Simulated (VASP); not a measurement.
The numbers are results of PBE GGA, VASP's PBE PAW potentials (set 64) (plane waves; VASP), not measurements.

Input for VASP

### INCAR
```
SYSTEM  =  HgS
GGA  =  PE   ! PBE
IBRION  =  2   ! conjugate gradients
SIGMA  =  0.05   ! width (eV)
LASPH  =  .True.   ! aspherical one-centre terms
NELM  =  100   ! most electronic steps
LMAXMIX  =  6   ! l cut-off of mixed one-centre charges
LWAVE  =  .False.
EDIFFG  =  -0.01   ! ionic stop
EDIFF  =  1E-6
NSW  =  60   ! most ionic steps
ENCUT  =  480   ! plane-wave cut-off (eV)
ISMEAR  =  0   ! Gaussian
ISIF  =  3   ! ions, shape and volume
LREAL  =  .False.   ! projection in real space or not
PREC  =  Accurate
ALGO  =  Normal   ! blocked Davidson
LCHARG  =  .False.
```

**POSCAR**
```
HgS
1
    0.0000000000     2.9250000000     2.9250000000
    2.9250000000     0.0000000000     2.9250000000
    2.9250000000     2.9250000000     0.0000000000
Hg S
1 1
Direct
  0.0000000000   0.0000000000   0.0000000000
  0.7500000000   0.7500000000   0.7500000000
```

**KPOINTS**
```
Automatic
0
G
  7 7 7
```

POTCAR, in this order: Hg S (PBE.64 set). Program: vasp_std.

Task: What will the output report for the number of irreducible k-points (NKPTS), largest plane-wave count, number of space-group operations, FFT grid (NGX, NGY, NGZ)?

Result: 
```yaml
number of irreducible k-points (NKPTS): 20
largest_plane_wave_count: 1243
number_of_space_group_operations: 24
FFT grid (NGX, NGY, NGZ): 30 × 30 × 30
```

The compound is HgS in the zinc blende structure, metacinnabar; cinnabar is the stable form. This run relaxes it. Symmetry was kept, so distortions that lower it aren't found.
